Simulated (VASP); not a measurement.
Method: MS2 meta-GGA, VASP's PBE PAW potentials (set 64) (plane waves; VASP).

The input files of a VASP run:

**KPOINTS**
```
Automatic mesh
0
Gamma
5 5 8
0 0 0
```

**POSCAR**
```
ZnF2
1
    4.7240796781     0.0000000000     0.0000000000
    0.0000000000     4.7240796781     0.0000000000
    0.0000000000     0.0000000000     3.1346407186
Zn F
2 4
Direct
  0.0000000000   0.0000000000   0.0000000000
  0.5000000000   0.5000000000   0.5000000000
  0.3033785002   0.3033785002   1.0000000000
  0.8033785002   0.1966214998   0.5000000000
  0.1966214998   0.8033785002   0.5000000000
  0.6966214998   0.6966214998   0.0000000000
```

INCAR:
```
ALGO = Normal
EDIFF = 1E-7
ENCUT = 520
ISIF = 2
ISMEAR = -5
LASPH = .TRUE.
LCHARG = .FALSE.
LEFG = .TRUE.
LMAXMIX = 4
LMIXTAU = .TRUE.
LORBIT = 11
LREAL = .FALSE.
LWAVE = .FALSE.
METAGGA = MS2
NEDOS = 601
NELM = 100
PREC = Accurate
SYSTEM = ZnF2
```

**KPOINTS_OPT**
```
k-points along high-symmetry lines
6
Line-mode
Reciprocal
  0.000000   0.000000   0.000000 ! GAMMA
  0.000000   0.500000   0.000000 ! X

  0.000000   0.500000   0.000000 ! X
  0.500000   0.500000   0.000000 ! M

  0.500000   0.500000   0.000000 ! M
  0.000000   0.000000   0.000000 ! GAMMA

  0.000000   0.000000   0.000000 ! GAMMA
  0.000000   0.000000   0.500000 ! Z

  0.000000   0.000000   0.500000 ! Z
  0.000000   0.500000   0.500000 ! R

  0.000000   0.500000   0.500000 ! R
  0.500000   0.500000   0.500000 ! A

  0.500000   0.500000   0.500000 ! A
  0.000000   0.000000   0.500000 ! Z

  0.000000   0.500000   0.000000 ! X
  0.000000   0.500000   0.500000 ! R

  0.500000   0.500000   0.000000 ! M
  0.500000   0.500000   0.500000 ! A
```

POTCAR, in this order: Zn F (PBE.64 set). Program: vasp_std.

Output

### OSZICAR
```
       N       E                     dE             d eps       ncg     rms          rms(c)
DAV:   1     0.561356355892E+03    0.56136E+03   -0.26500E+04  1860   0.219E+03
DAV:   2     0.908728090617E+01   -0.55227E+03   -0.53115E+03  2088   0.522E+02
DAV:   3    -0.543593959410E+02   -0.63447E+02   -0.63073E+02  2161   0.191E+02
DAV:   4    -0.555179908256E+02   -0.11586E+01   -0.11574E+01  2147   0.279E+01
DAV:   5    -0.555271519861E+02   -0.91612E-02   -0.91607E-02  2154   0.246E+00    0.128E+01
DAV:   6    -0.414200911793E+02    0.14107E+02   -0.99492E+00  2296   0.629E+01    0.100E+01
DAV:   7    -0.423394542231E+02   -0.91936E+00   -0.20488E+01  1958   0.448E+01    0.770E+00
DAV:   8    -0.412445614540E+02    0.10949E+01   -0.13087E+01  2710   0.542E+01    0.372E+00
DAV:   9    -0.382336158637E+02    0.30109E+01   -0.56983E+00  2530   0.349E+01    0.139E+00
DAV:  10    -0.363643508483E+02    0.18693E+01   -0.83287E-01  2063   0.102E+01    0.445E-01
DAV:  11    -0.363644439101E+02   -0.93062E-04   -0.10205E-02  2091   0.921E-01    0.314E-01
DAV:  12    -0.363523662192E+02    0.12078E-01   -0.11740E-02  2480   0.304E+00    0.276E-01
DAV:  13    -0.363546036050E+02   -0.22374E-02   -0.30875E-03  2737   0.124E+00    0.195E-01
DAV:  14    -0.363526785673E+02    0.19250E-02   -0.51773E-03  2049   0.744E-01    0.391E-02
DAV:  15    -0.363532311474E+02   -0.55258E-03   -0.37246E-04  2036   0.265E-01    0.360E-02
DAV:  16    -0.363530555657E+02    0.17558E-03   -0.26457E-05  2199   0.529E-02    0.332E-02
DAV:  17    -0.363533230686E+02   -0.26750E-03   -0.60376E-05  2344   0.104E-01    0.186E-02
DAV:  18    -0.363532744626E+02    0.48606E-04   -0.22554E-05  1958   0.501E-02    0.171E-02
DAV:  19    -0.363533313665E+02   -0.56904E-04   -0.68283E-06  2559   0.475E-02    0.143E-02
DAV:  20    -0.363534149822E+02   -0.83616E-04   -0.69021E-06  2379   0.698E-02    0.848E-03
DAV:  21    -0.363535007764E+02   -0.85794E-04   -0.92082E-06  2267   0.529E-02    0.582E-03
DAV:  22    -0.363534876801E+02    0.13096E-04   -0.10209E-06  2336   0.243E-02    0.432E-03
DAV:  23    -0.363534865015E+02    0.11786E-05   -0.13146E-07  1250   0.823E-03    0.350E-03
DAV:  24    -0.363534484712E+02    0.38030E-04   -0.14412E-06  2057   0.396E-02    0.843E-04
DAV:  25    -0.363534466973E+02    0.17739E-05   -0.28182E-07  1495   0.563E-03    0.503E-04
DAV:  26    -0.363534489076E+02   -0.22103E-05   -0.58760E-08  1028   0.513E-03    0.183E-04
DAV:  27    -0.363534469821E+02    0.19255E-05   -0.12075E-08  1021   0.979E-04    0.319E-04
DAV:  28    -0.363534482820E+02   -0.12999E-05   -0.10349E-08  1021   0.322E-03    0.128E-04
DAV:  29    -0.363534473235E+02    0.95849E-06   -0.17424E-09  1021   0.593E-04    0.121E-04
DAV:  30    -0.363534475673E+02   -0.24374E-06   -0.80643E-10  1035   0.221E-04    0.834E-05
DAV:  31    -0.363534477132E+02   -0.14595E-06   -0.90354E-11  1035   0.219E-04    0.599E-05
DAV:  32    -0.363534483151E+02   -0.60186E-06   -0.65118E-10  1035   0.201E-04    0.394E-05
DAV:  33    -0.363534481464E+02    0.16869E-06   -0.85568E-11  1021   0.190E-04    0.221E-05
DAV:  34    -0.363534480894E+02    0.56983E-07   -0.16577E-11  1035   0.377E-05
   1 F= -.36353448E+02 E0= -.36353448E+02  d E =0.000000E+00
       N       E                     dE             ncg
       N       E                     dE             ncg
```

### OUTCAR
```
------------------------ aborting loop because EDIFF is reached ----------------------------------------
  FORCE on cell =-STRESS in cart. coord.  units (eV):
  Direction    XX          YY          ZZ          XY          YZ          ZX
  --------------------------------------------------------------------------------------
  Total       -0.0067836     -0.0067836     -0.0523172      0.0000000      0.0000000      0.0000000
  in kB       -0.1553623     -0.1553623     -1.1982097      0.0000000      0.0000000      0.0000000
  external PRESSURE =      -0.5029781 kB  Pullay stress =       0.0000000 kB
  volume of cell :       69.96
      direct lattice vectors                 reciprocal lattice vectors
     4.724079678  0.000000000  0.000000000     0.211681442  0.000000000  0.000000000
     0.000000000  4.724079678  0.000000000     0.000000000  0.211681442  0.000000000
     0.000000000  0.000000000  3.134640719     0.000000000  0.000000000  0.319015827
 POSITION                                       TOTAL-FORCE (eV/Angst)
 -----------------------------------------------------------------------------------
      0.00000      0.00000      0.00000         0.000000     -0.000000      0.000000
      2.36204      2.36204      1.56732         0.000000     -0.000000      0.000000
      1.43318      1.43318      0.00000        -0.000589     -0.000589     -0.000000
      3.79522      0.92886      1.56732        -0.000589      0.000589      0.000000
      0.92886      3.79522      1.56732         0.000589     -0.000589     -0.000000
      3.29090      3.29090      0.00000         0.000589      0.000589      0.000000
 -----------------------------------------------------------------------------------
    total drift:                                0.000000     -0.000000      0.000000
  FREE ENERGIE OF THE ION-ELECTRON SYSTEM (eV)
  ---------------------------------------------------
  free  energy   TOTEN  =       -36.3534480894 eV

  energy  without entropy=      -36.3534480894  energy(sigma->0) =      -36.35344809

 total charge

# of ion       s       p       d       tot
------------------------------------------
    1        0.325   0.347   9.954  10.627
    2        0.325   0.347   9.954  10.627
    3        1.762   4.382   0.000   6.144
    4        1.762   4.382   0.000   6.144
    5        1.762   4.382   0.000   6.144
    6        1.762   4.382   0.000   6.144
--------------------------------------------------
tot          7.699  18.223  19.908  45.830

 Electric field gradients after diagonalization (V/A^2)
 (convention: |V_zz| > |V_xx| > |V_yy|)
----------------------------------------------------------------------
 ion       V_xx      V_yy      V_zz     asymmetry (V_yy - V_xx)/ V_zz
----------------------------------------------------------------------
   1     -13.846    -6.830    20.676       0.339
   2     -13.846    -6.830    20.676       0.339
   3      63.578    26.614   -90.192       0.410
   4      63.578    26.614   -90.192       0.410
   5      63.578    26.614   -90.192       0.410
   6      63.578    26.614   -90.192       0.410
```
(Selected blocks of OUTCAR.)

The compound is ZnF2 in the rutile structure. It was relaxed first.
